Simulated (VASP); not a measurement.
VASP runs on ZnSnP₂ (space group I-42d) share one base input (PBE GGA, plane waves, VASP's PBE PAW potentials (set 64)) and change the settings named in each case.

KPOINTS:
```
Automatic
0
gamma
  4 4 4
0 0 0
```

### INCAR
```
ALGO=Normal
EDIFF=1E-6
ENCUT=300
GGA=PE
ISIF=2
ISMEAR=0
LASPH=.True.
LCHARG=.False.
LMAXMIX=4
LREAL=.False.
LWAVE=.False.
NELM=100
PREC=Accurate
SIGMA=0.01
SYSTEM=ZnSnP2
```

**POSCAR**
```
ZnSnP2
1.0
 -2.8525520000   2.8525520000   5.7199240000
  2.8525520000  -2.8525520000   5.7199240000
  2.8525520000   2.8525520000  -5.7199240000
Zn Sn P
2 2 4
Cart
 -0.0000000000   2.8525520000   2.8599620000
  0.0000000000   0.0000000000   0.0000000000
  2.8525520000   0.0000000000   2.8599620000
  0.0000000000   0.0000000000   5.7199240000
  1.3043008765   1.4262760000   1.4299810000
 -1.4262760000   1.5482511235   4.2899430000
  1.5482511235   1.4262760000   7.1499050000
  4.2788280000   1.3043008765  -1.4299810000
```

POTCAR, in this order: Zn Sn_d P (PBE.64 set). Program: vasp_std.

```tsv
change	E(σ→0) (eV/atom)	pressure (GPa)	largest force (eV/Å)	gap on the mesh (eV)
base run	-4.1301	-0.31	0.016	0.69
GGA removed, POTCAR Zn Sn_d P (LDA.64 set)	-4.7594	-4.75	0.080	0.52
GGA_COMPAT = .FALSE., LNONCOLLINEAR = .TRUE., LSORBIT = .TRUE., MAGMOM = 0.0 0.0 0.0 0.0 0.0 0.0 0.0 0.0 0.0 0.0 0.0 0.0 0.0 0.0 0.0 0.0 0.0 0.0 0.0 0.0 0.0 0.0 0.0 0.0, program vasp_ncl	-4.1435	-0.33	0.015	0.66
KPOINTS 6×6×6 Γ-centred mesh	-4.1316	-0.29	0.021	0.69
```
 Energies of different potentials or functionals have different zeros.  Unless said otherwise, spin-orbit coupling is left out, though it shifts the bands of the heavy elements here. At 300 eV the pressure can carry a Pulay error.

Left out are runs that ran out of time, are held back, or changed the cell or the kind of run, fixed moments of cells without a moment, rows past the twelfth, gaps on odd meshes, pressures of charged cells and columns that move by less than the noise.

The structure comes from a computed database's ZnSnP2 entry; how it stands against other phases isn't given here. The cell was not relaxed at this level, its lattice was scaled by up to 2.5 %.
